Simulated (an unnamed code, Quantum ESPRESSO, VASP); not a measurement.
## Code comparison for HgI₂ (Cmc2_1, 6 atoms in the cell)

Self-consistent single point.

```
CELL_PARAMETERS angstrom
      2.46657    -3.70211     0.00000
      2.46657     3.70211     0.00000
      0.00000     0.00000    13.90428
ATOMIC_POSITIONS crystal
  Hg 0.65651 0.34349 0.00125
  Hg 0.34349 0.65651 0.50125
  I  0.60265 0.39735 0.63110
  I  0.39735 0.60265 0.13110
  I  0.08497 0.91503 0.37094
  I  0.91503 0.08497 0.87094
```

Shared settings, as the unnamed code writes them: kpoints.mp_grid.grid = 4 4 1; magnetization.spin_orbit = true; scf.occupations.method = fixed. Potentials and cutoffs stand in the table.

```csv
code,model,pressure (GPa),largest force (eV/Å),gap on the mesh (eV),cutoff
Quantum ESPRESSO,"PBEsol, spin-orbit coupling, PseudoDojo fully relativistic norm-conserving (PBESOL) pseudopotentials",-0.50,0.062,1.932,70 Ry
unnamed code,"PBEsol with spin-orbit coupling, PAW files made with PBE",-0.48,0.052,1.937,30.9 Ry
VASP,"PBEsol, spin-orbit coupling, VASP's PBE PAW potentials (set 64)",-0.40,0.061,1.936,300 eV
```

Gaps are read on the mesh.

The spread over the programs that give each value: pressure within 0.10 GPa; largest force within 0.010 eV/Å; gap on the mesh within 0.005 eV.

The unnamed code's pressure is given at a fixed set of plane waves, as the other plane-wave codes print theirs; with its correction for the finite basis it is -0.44 GPa. In the force vectors, VASP (by 0.081) lies more than 0.08 eV/Å from the median of the plane-wave programs.

VASP's run is marked for a possible Pulay error in its stress at this cutoff; no cutoff test was made.

VASP ran the fixed occupations as a Gaussian smearing of 0.01 eV.

The starting cell comes from a database of computed structures (which also holds hypothetical and non-ambient phases and stackings), without a prior relaxation at this level. Its lattice was rescaled by a random factor within 2.5 % of one.

Left out of this page: Elk (with a known weakness of the program); SIESTA (not drawn, or without a comparable value).

Keys are those of the unnamed code.
